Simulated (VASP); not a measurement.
# YbRu (Fm-3m) in VASP: further runs

One crystal, YbRu, is run at these levels: PBE; tasks: band structure.

All numbers are computed with VASP 6.6.1; they aren't measurements. Logs are shortened: lines on timing, memory, paths and dates and some standing lists are left out, and cuts for length are marked.

## Step 1: The structure

Symmetry: Fm-3m, No. 225, cubic system. The conventional cell has a = 5.549 Å, b = 5.549 Å, c = 5.549 Å, α = 90.00°, β = 90.00°, γ = 90.00°. Around Yb (site symmetry m-3m) lie 6 Ru at 2.77 Å. Ru (site symmetry m-3m) is surrounded by 6 Yb at 2.77 Å.

The cell was built by a generator and needn't be a form met in nature.

## Step 2: Band structure, PBE, collinear spin, ferromagnetic start

File INCAR:

```
SYSTEM = YbRu
PREC = Accurate
ENCUT = 520
EDIFF = 1E-7
ISMEAR = -1
SIGMA = 0.05
LREAL = .False.
LASPH = .True.
NELM = 150
ALGO = Normal
ISIF = 2
LWAVE = .False.
LCHARG = .False.
ISPIN = 2
MAGMOM = 1 1
LORBIT = 11
LMAXMIX = 6
GGA = PE
NBANDS = 30
```

File KPOINTS:

```
Automatic mesh
0
Gamma
  6 6 6
  0 0 0
```

File POSCAR:

```
YbRu
1.0
    0.0000000000      2.7745200000      2.7745200000
    2.7745200000      0.0000000000      2.7745200000
    2.7745200000      2.7745200000      0.0000000000
Yb Ru
1 1
Direct
    0.5000000000      0.5000000000      0.5000000000
    0.0000000000      0.0000000000      0.0000000000
```

File KPOINTS_OPT:

```
path GXWKGLUWLK,UX
15
line-mode
reciprocal
 0.0000000000  0.0000000000  0.0000000000  G
 0.5000000000  0.0000000000  0.5000000000  X

 0.5000000000  0.0000000000  0.5000000000  X
 0.5000000000  0.2500000000  0.7500000000  W

 0.5000000000  0.2500000000  0.7500000000  W
 0.3750000000  0.3750000000  0.7500000000  K

 0.3750000000  0.3750000000  0.7500000000  K
 0.0000000000  0.0000000000  0.0000000000  G

 0.0000000000  0.0000000000  0.0000000000  G
 0.5000000000  0.5000000000  0.5000000000  L

 0.5000000000  0.5000000000  0.5000000000  L
 0.6250000000  0.2500000000  0.6250000000  U

 0.6250000000  0.2500000000  0.6250000000  U
 0.5000000000  0.2500000000  0.7500000000  W

 0.5000000000  0.2500000000  0.7500000000  W
 0.5000000000  0.5000000000  0.5000000000  L

 0.5000000000  0.5000000000  0.5000000000  L
 0.3750000000  0.3750000000  0.7500000000  K

 0.6250000000  0.2500000000  0.6250000000  U
 0.5000000000  0.0000000000  0.5000000000  X
```

Potentials or basis: VASP PAW PBE potentials, release 64 (Yb, Ru_pv).

Started as:

```bash
cat potpaw_PBE.64/Yb/POTCAR potpaw_PBE.64/Ru_pv/POTCAR > POTCAR
mpirun -np 1 vasp_std > vasp.out
```

OUTCAR:

```text
SYSTEM = YbRu
   PREC = Accurate
   ENCUT = 520
   EDIFF = 1E-7
   ISMEAR = -1
   LREAL = .False.
   LASPH = .True.
   NELM = 150
   ISIF = 2
   ISPIN = 2
   LORBIT = 11
   GGA = PE

 ion  position               nearest neighbor table
   1  0.500  0.500  0.500-   2 2.77   2 2.77   2 2.77   2 2.77   2 2.77   2 2.77
   2  0.000  0.000  0.000-   1 2.77   1 2.77   1 2.77   1 2.77   1 2.77   1 2.77

  LATTYP: Found a face centered cubic cell.
 ALAT       =     5.5490400000

  Lattice vectors:

 A1 = (   0.0000000000,   2.7745200000,   2.7745200000)
 A2 = (   2.7745200000,   0.0000000000,   2.7745200000)
 A3 = (   2.7745200000,   2.7745200000,   0.0000000000)

Analysis of symmetry for initial positions (statically):
=====================================================================
 Subroutine PRICEL returns:
 Original cell was already a primitive cell.

 Routine SETGRP: Setting up the symmetry group for a
 face centered cubic supercell.

 Subroutine GETGRP returns: Found 48 space group operations
 (whereof 48 operations were pure point group operations)
 out of a pool of 48 trial point group operations.

The static configuration has the point symmetry O_h .

Analysis of symmetry for dynamics (positions and initial velocities):
=====================================================================
 Subroutine PRICEL returns:
 Original cell was already a primitive cell.

 Routine SETGRP: Setting up the symmetry group for a
 face centered cubic supercell.

 Subroutine GETGRP returns: Found 48 space group operations
 (whereof 48 operations were pure point group operations)
 out of a pool of 48 trial point group operations.

The dynamic configuration has the point symmetry O_h .

Analysis of structural, dynamic, and magnetic symmetry:
=====================================================================
 Subroutine PRICEL returns:
 Original cell was already a primitive cell.

 Routine SETGRP: Setting up the symmetry group for a
 face centered cubic supercell.

 Subroutine GETGRP returns: Found 48 space group operations
 (whereof 48 operations were pure point group operations)
 out of a pool of 48 trial point group operations.

The overall configuration has the point symmetry O_h .

 Subroutine INISYM returns: Found 48 space group operations
 (whereof 48 operations are pure point group operations),
 and found     1 'primitive' translations

----------------------------------------------------------------------------------------

                                     Primitive cell

  volume of cell :      42.7163

  direct lattice vectors                    reciprocal lattice vectors
     0.000000000  2.774520000  2.774520000    -0.180211352  0.180211352  0.180211352
     2.774520000  0.000000000  2.774520000     0.180211352 -0.180211352  0.180211352
     2.774520000  2.774520000  0.000000000     0.180211352  0.180211352 -0.180211352

  length of vectors
     3.923763813  3.923763813  3.923763813     0.312135218  0.312135218  0.312135218

  position of ions in fractional coordinates (direct lattice)
     0.500000000  0.500000000  0.500000000
     0.000000000  0.000000000  0.000000000

  ion indices of the primitive-cell ions
   primitive index   ion index
                 1           1
                 2           2

----------------------------------------------------------------------------------------

 KPOINTS: Automatic mesh

Automatic generation of k-mesh.
 Grid dimensions read from file:
 generate k-points for:    6    6    6

 Generating k-lattice:

  Cartesian coordinates                     Fractional coordinates (reciprocal lattice)
    -0.030035225  0.030035225  0.030035225     0.166666667  0.000000000  0.000000000
     0.030035225 -0.030035225  0.030035225     0.000000000  0.166666667  0.000000000
     0.030035225  0.030035225 -0.030035225     0.000000000  0.000000000  0.166666667

  Length of vectors
     0.052022536  0.052022536  0.052022536

  Shift w.r.t. Gamma in fractional coordinates (k-lattice)
     0.000000000  0.000000000  0.000000000

 Subroutine IBZKPT returns following result:
 ===========================================

 Found     16 irreducible k-points:

 Following reciprocal coordinates:
            Coordinates               Weight
  0.000000  0.000000  0.000000      1.000000
  0.166667  0.000000  0.000000      8.000000
  0.333333  0.000000  0.000000      8.000000
  0.500000  0.000000  0.000000      4.000000
  0.166667  0.166667  0.000000      6.000000
  0.333333  0.166667  0.000000     24.000000
[... 8 lines left out ...]
 -0.333333  0.333333  0.166667     24.000000
 -0.333333  0.500000  0.166667     12.000000
   k-points           NKPTS =     16   k-points in BZ     NKDIM =     16   number of bands    NBANDS=     30
   number of dos      NEDOS =    301   number of ions     NIONS =      2
   total plane-waves  NPLWV =  27000
   dimension x,y,z NGX =    30 NGY =   30 NGZ =   30
   dimension x,y,z NGXF=    60 NGYF=   60 NGZF=   60
   ions per type =               1   1
   NGX,Y,Z   is equivalent  to a cutoff of  12.71, 12.71, 12.71 a.u.
   NGXF,Y,Z  is equivalent  to a cutoff of  25.42, 25.42, 25.42 a.u.
 SYSTEM =  YbRu
   PREC   = accura    normal or accurate (medium, high low for compatibility)
   ISTART =      0    job   : 0-new  1-cont  2-samecut
   ICHARG =      2    charge: 1-file 2-atom 10-const
   ISPIN  =      2    spin polarized calculation?
   LNONCOLLINEAR =      F non collinear calculations
   LSORBIT =      F    spin-orbit coupling
   LASPH  =      T    aspherical Exc in radial PAW
   ENCUT  =  520.0 eV  38.22 Ry    6.18 a.u.   7.30  7.30  7.30*2*pi/ulx,y,z
   NELM   =    150;   NELMIN=  2; NELMDL= -5     # of ELM steps
   EDIFF  = 0.1E-06   stopping-criterion for ELM
   LREAL  =      F    real-space projection
   EDIFFG = 0.1E-05   stopping-criterion for IOM
   NSW    =      0    number of steps for IOM
   IBRION =     -1    ionic relax: 0-MD 1-quasi-New 2-CG
   NFREE  =      0    steps in history (QN), initial steepest desc. (CG)
   ISIF   =      2    stress and relaxation
   ISYM   =      2    0-nonsym 1-usesym 2-fastsym
   POTIM  = 0.5000    time-step for ionic-motion
   TEBEG  =    0.0;   TEEND  =   0.0 temperature during run
   PSTRESS=    0.0 pullay stress
   NELECT =      38.0000    total number of electrons
   NUPDOWN=      -1.0000    fix difference up-down
   EMIN   =  10.00;   EMAX   =-10.00  energy-range for DOS
   EFERMI =   0.00;   METHOD = LEGACY
   ISMEAR =    -1;   SIGMA  =   0.05  broadening in eV -4-tet -1-fermi 0-gaus
   EFERMI_NEDOS =   21; number of points for ismear=-14 and -15
   IALGO  =     38    algorithm
   IMIX   =      4    mixing-type and parameters
     AMIX     =   0.40;   BMIX     =  1.00
     AMIX_MAG =   1.60;   BMIX_MAG =  1.00
  volume/ion in A,a.u.               =      21.36       144.13
  Fermi-wavevector in a.u.,A,eV,Ry     =   1.574484  2.975343 33.728828  2.478999
  Thomas-Fermi vector in A             =   2.675611
   LORBIT       =     11    0 simple, 1 ext, 2 COOP (PROOUT), +10 PAW based schemes
   GGA     = PE    functional components
   LHFCALC =     F    Hartree Fock is set to
   AEXX    =    0.0000 exact exchange contribution
   IVDW    =     0    specifies the selected vdW correction
   LEPSILON=     F    determine dielectric tensor
   LRPA    =     F    only Hartree local field effects (RPA)
 spin polarized calculation
  energy-cutoff  :      520.00
  volume of cell :       42.72
 maximum number of plane-waves:      1167
 NGX is ok and might be reduce to    30
   NGX = 15   NGY = 15   NGZ = 15

 number of electron      38.0000006 magnetization       0.9497884

 Free energy of the ion-electron system (eV)
  ---------------------------------------------------
  ext. energy  EPLUGINS =         0.00000000
  ---------------------------------------------------
  free energy    TOTEN  =       -11.44091716 eV

  energy without entropy =      -11.40586565  energy(sigma->0) =      -11.42339141

 E-fermi :   4.5095     XC(G=0): -11.6124

 val. band max:        4.4759532119   @ k =  -0.3333   0.5000   0.1667
 cond. band min:       4.5662069498   @ k =   0.5000   0.3333   0.1667
 fundamental gap:      0.0902537378
 Fermi energy:         4.5095220857

 spin component 1

 k-point     1 :       0.0000    0.0000    0.0000
  band No.  band energies     occupation
      1     -46.6379      1.00000
      2     -37.2092      1.00000
      3     -37.2092      1.00000
      4     -37.2092      1.00000
      5     -18.7395      1.00000
      6     -18.7395      1.00000
[... 22 lines left out ...]
     29      15.7680      0.00000
     30      17.0249      0.00000
[... 463 lines left out ...]
 k-point    16 :      -0.3333    0.5000    0.1667
  band No.  band energies     occupation
      1     -46.6301      1.00000
      2     -37.2249      1.00000
      3     -37.2196      1.00000
      4     -37.2124      1.00000
      5     -18.8801      1.00000
      6     -18.8380      1.00000
[... 22 lines left out ...]
     29      17.0253      0.00000
     30      20.4609      0.00000
 Fermi energy:         4.5095220857

 spin component 2

 k-point     1 :       0.0000    0.0000    0.0000
  band No.  band energies     occupation
      1     -46.5337      1.00000
      2     -36.6892      1.00000
      3     -36.6892      1.00000
      4     -36.6892      1.00000
      5     -18.6811      1.00000
      6     -18.6811      1.00000
[... 22 lines left out ...]
     29      15.9692      0.00000
     30      17.8479      0.00000
[... 464 lines left out ...]
  band No.  band energies     occupation
      1     -46.5258      1.00000
      2     -36.7055      1.00000
      3     -36.7000      1.00000
      4     -36.6925      1.00000
      5     -18.8236      1.00000
      6     -18.7806      1.00000
[... 22 lines left out ...]
     29      17.8480      0.00000
     30      20.6068      0.00000

------------------------ aborting loop because EDIFF is reached ----------------------------------------

  FORCE on cell =-STRESS in cart. coord.  units (eV):
  Direction    XX          YY          ZZ          XY          YZ          ZX
  --------------------------------------------------------------------------------------
  -------------------------------------------------------------------------------------
  Total        0.1700318      0.1700318      0.1700318      0.0000000     -0.0000000     -0.0000000
  in kB        6.3774503      6.3774503      6.3774503      0.0000000     -0.0000000     -0.0000000
  external PRESSURE =       6.3774503 kB  Pullay stress =       0.0000000 kB

 VOLUME and BASIS-vectors are now :
 -----------------------------------------------------------------------------
  energy-cutoff  :      520.00
  volume of cell :       42.72
      direct lattice vectors                 reciprocal lattice vectors
     0.000000000  2.774520000  2.774520000    -0.180211352  0.180211352  0.180211352
     2.774520000  0.000000000  2.774520000     0.180211352 -0.180211352  0.180211352
     2.774520000  2.774520000  0.000000000     0.180211352  0.180211352 -0.180211352

 POSITION                                       TOTAL-FORCE (eV/Angst)
 -----------------------------------------------------------------------------------
      2.77452      2.77452      2.77452         0.000000     -0.000000      0.000000
      0.00000      0.00000      0.00000        -0.000000      0.000000      0.000000
 -----------------------------------------------------------------------------------
    total drift:                                0.000000      0.000000      0.000000

  FREE ENERGIE OF THE ION-ELECTRON SYSTEM (eV)
  ---------------------------------------------------
  free  energy   TOTEN  =       -11.4409171609 eV

  energy  without entropy=      -11.4058656516  energy(sigma->0) =      -11.42339141

 total charge

# of ion       s       p       d       f       tot
--------------------------------------------------
    1        2.233   6.057   0.621  13.392  22.303
    2        0.338   6.055   6.315   0.000  12.708
--------------------------------------------------
tot          2.571  12.111   6.935  13.392  35.010

 magnetization (x)

# of ion       s       p       d       f       tot
--------------------------------------------------
    1       -0.004  -0.011  -0.018   0.272   0.239
    2        0.013  -0.002   0.697   0.000   0.708
--------------------------------------------------
tot          0.009  -0.013   0.679   0.272   0.947
```

It took 7.7 min on 1 thread of Intel Xeon Platinum 8259CL at 2.50GHz (Skylake/Cascade Lake), shared host; peak memory 0.24 GiB.

Results:

| Property | Result |
| --- | --- |
| Free energy | -11.4409 eV |
| Pressure | 0.6 GPa |
| Band gap along the path | none (metal or under the smearing width) |
| Net moment | 0.95 μB per cell |
| Site moments | Yb +0.24; Ru +0.71 μB |
| Valence electrons inside the program's atomic spheres | Yb 22.30; Ru 12.71 |

Levels at the corners of the path, in eV from the Fermi level:
Spin up:
```tsv
point	band 18	band 19	band 20	band 21	band 22	band 23
Γ	-0.67	-0.67	-0.67	6.20	6.20	6.20
X	-0.58	-0.37	-0.37	1.25	5.30	6.17
X	-0.58	-0.37	-0.37	1.25	5.30	6.17
W	-0.61	-0.34	0.23	2.70	2.88	2.88
W	-0.61	-0.34	0.23	2.70	2.88	2.88
K	-0.50	-0.33	-0.32	2.07	2.90	4.53
K	-0.50	-0.33	-0.32	2.07	2.90	4.53
Γ	-0.67	-0.67	-0.67	6.20	6.20	6.20
Γ	-0.67	-0.67	-0.67	6.20	6.20	6.20
L	-0.36	0.06	0.06	1.52	2.72	2.72
L	-0.36	0.06	0.06	1.52	2.72	2.72
U	-0.50	-0.33	-0.32	2.07	2.90	4.53
U	-0.50	-0.33	-0.32	2.07	2.90	4.53
W	-0.61	-0.34	0.23	2.70	2.88	2.88
W	-0.61	-0.34	0.23	2.70	2.88	2.88
L	-0.36	0.06	0.06	1.52	2.72	2.72
L	-0.36	0.06	0.06	1.52	2.72	2.72
K	-0.50	-0.33	-0.32	2.07	2.90	4.53
U	-0.50	-0.33	-0.32	2.07	2.90	4.53
X	-0.58	-0.37	-0.37	1.25	5.30	6.17
```
Spin down:
| point | band 14 | band 15 | band 16 | band 17 | band 18 | band 19 | band 20 | band 21 | band 22 | band 23 |
| --- | --- | --- | --- | --- | --- | --- | --- | --- | --- | --- |
| Γ | -0.54 | -0.54 | -0.54 | -0.53 | -0.41 | -0.41 | -0.41 | 6.37 | 6.37 | 6.37 |
| X | -0.48 | -0.47 | -0.47 | -0.43 | -0.39 | 0.23 | 0.23 | 1.25 | 5.56 | 6.24 |
| X | -0.48 | -0.47 | -0.47 | -0.43 | -0.39 | 0.23 | 0.23 | 1.25 | 5.56 | 6.24 |
| W | -0.50 | -0.46 | -0.44 | -0.41 | -0.41 | 0.25 | 0.45 | 2.76 | 3.10 | 3.10 |
| W | -0.50 | -0.46 | -0.44 | -0.41 | -0.41 | 0.25 | 0.45 | 2.76 | 3.10 | 3.10 |
| K | -0.46 | -0.44 | -0.44 | -0.31 | -0.27 | -0.19 | 0.18 | 2.26 | 3.12 | 4.60 |
| K | -0.46 | -0.44 | -0.44 | -0.31 | -0.27 | -0.19 | 0.18 | 2.26 | 3.12 | 4.60 |
| Γ | -0.54 | -0.54 | -0.54 | -0.53 | -0.41 | -0.41 | -0.41 | 6.37 | 6.37 | 6.37 |
| Γ | -0.54 | -0.54 | -0.54 | -0.53 | -0.41 | -0.41 | -0.41 | 6.37 | 6.37 | 6.37 |
| L | -0.62 | -0.42 | -0.40 | -0.03 | -0.03 | 0.45 | 0.45 | 1.88 | 2.74 | 2.74 |
| L | -0.62 | -0.42 | -0.40 | -0.03 | -0.03 | 0.45 | 0.45 | 1.88 | 2.74 | 2.74 |
| U | -0.46 | -0.44 | -0.44 | -0.31 | -0.27 | -0.19 | 0.18 | 2.26 | 3.12 | 4.60 |
| U | -0.46 | -0.44 | -0.44 | -0.31 | -0.27 | -0.19 | 0.18 | 2.26 | 3.12 | 4.60 |
| W | -0.50 | -0.46 | -0.44 | -0.41 | -0.41 | 0.25 | 0.45 | 2.76 | 3.10 | 3.10 |
| W | -0.50 | -0.46 | -0.44 | -0.41 | -0.41 | 0.25 | 0.45 | 2.76 | 3.10 | 3.10 |
| L | -0.62 | -0.42 | -0.40 | -0.03 | -0.03 | 0.45 | 0.45 | 1.88 | 2.74 | 2.74 |
| L | -0.62 | -0.42 | -0.40 | -0.03 | -0.03 | 0.45 | 0.45 | 1.88 | 2.74 | 2.74 |
| K | -0.46 | -0.44 | -0.44 | -0.31 | -0.27 | -0.19 | 0.18 | 2.26 | 3.12 | 4.60 |
| U | -0.46 | -0.44 | -0.44 | -0.31 | -0.27 | -0.19 | 0.18 | 2.26 | 3.12 | 4.60 |
| X | -0.48 | -0.47 | -0.47 | -0.43 | -0.39 | 0.23 | 0.23 | 1.25 | 5.56 | 6.24 |

Caveat: spin-orbit coupling is left out, which moves the levels of the heavy elements; without U or exact exchange the f levels are misplaced, which can close gaps and shift moments and volumes. The state reached can hang on the start; a lower one may exist.

## Step 3: Band structure, PBE, collinear spin, ferromagnetic start, spin-orbit coupling

Edit INCAR of step 2 so:

```diff
@@ -13,7 +13,10 @@
 LCHARG = .False.
-ISPIN = 2
-MAGMOM = 1 1
+LNONCOLLINEAR = .True.
+MAGMOM = 0.707 0.707 0 0.707 0.707 0
 LORBIT = 11
+LSORBIT = .True.
+GGA_COMPAT = .False.
+LORBMOM = .True.
 LMAXMIX = 6
 GGA = PE
-NBANDS = 30
+NBANDS = 50
```

KPOINTS is that of step 2.

POSCAR is that of step 2.

KPOINTS_OPT is that of step 2.

Potentials or basis: VASP PAW PBE potentials, release 64 (Yb, Ru_pv).

Started as:

```bash
cat potpaw_PBE.64/Yb/POTCAR potpaw_PBE.64/Ru_pv/POTCAR > POTCAR
mpirun -np 1 vasp_ncl > vasp.out
```

It took 57 min on 1 thread of Intel Xeon Platinum 8259CL at 2.50GHz (Skylake/Cascade Lake), shared host; peak memory 0.59 GiB.

The run converged. Its results:

```yaml
Free_energy: -12.6018 eV
Pressure: 0.7 GPa
Net_moment: 0.84 μB per cell
Valence_electrons_inside_the_program's_atomic_spheres: Yb 22.41; Ru 12.71
```

Moments on the atoms (μB; x, y, z):
```
Yb  0.12 0.12 0.00
Ru  0.47 0.47 0.00
```

Caveat: without U or exact exchange the f levels are misplaced, which can close gaps and shift moments and volumes. The state reached can hang on the start; a lower one may exist.

## Step 4: For comparison

An earlier run on the cell as given: functional PBE; potentials or basis VASP PAW PBE potentials, release 64 (Yb, Ru_pv); cutoff 520 eV; k mesh 8 × 8 × 8; occupations fermi-dirac, width 0.05 eV; collinear spin, ferromagnetic start; starting moments [1.0, 1.0] μB.

* Pressure: 0.7 GPa
* Band gap on the k mesh: none (metal or under the smearing width)
* Net moment: 1.05 μB per cell
* Site moments: Yb +0.28; Ru +0.77 μB
* Valence electrons inside the program's atomic spheres: Yb 22.30; Ru 12.71

## Step 5: Summary

```tsv
task	spin	k mesh	pressure (GPa)	moment (μB)
band structure	collinear, ferromagnetic start	6 × 6 × 6	0.6	0.95
band structure	collinear, ferromagnetic start, SOC	6 × 6 × 6	0.7	0.84
single point	collinear, ferromagnetic start	8 × 8 × 8	0.7	1.05
```

Alike in all rows: level PBE; potentials or basis VASP PAW PBE potentials, release 64 (Yb, Ru_pv); cell as given; cutoff (eV) 520; smearing fermi-dirac 0.05 eV.

Caveats: without U or exact exchange the f levels are misplaced, which can close gaps and shift moments and volumes; spin-orbit coupling is left out, which moves the levels of the heavy elements (some runs).

Total energies depend on the potentials used, so only differences within one code and one set of settings carry meaning.
